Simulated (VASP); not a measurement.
Input:

```
CELL_PARAMETERS angstrom
      2.70147     0.00000     0.00000
      0.00000     2.70147     0.00000
      0.00000     0.00000     2.70147
ATOMIC_POSITIONS crystal
  Ga 0.00000 0.00000 0.00000
  N  0.50000 0.50000 0.50000
```

Method: r2SCAN meta-GGA, VASP's PBE PAW potentials (set 64) (plane waves; VASP). Settings: 520 eV cut-off, 15×15×15 Γ-centred mesh, tetrahedra with Blöchl corrections, potentials Ga_d N.

Task: The job: GaN (relaxed from the CsCl structure, space group Pm-3m), 2 atoms, r2SCAN, static run, 520 eV, 15×15×15 Γ-centred mesh. Roughly how much core time does it take on a busy server core?

Result: About 3 core-minutes (one run on a shared machine, a rough figure). It had 120 irreducible k-points, 13 bands, up to 543 plane waves and 21 electronic steps.

The structure was generated: GaN was put into the CsCl type (Pm-3m), which need not be its known phase. It was relaxed first, which changed the volume by +23 %.
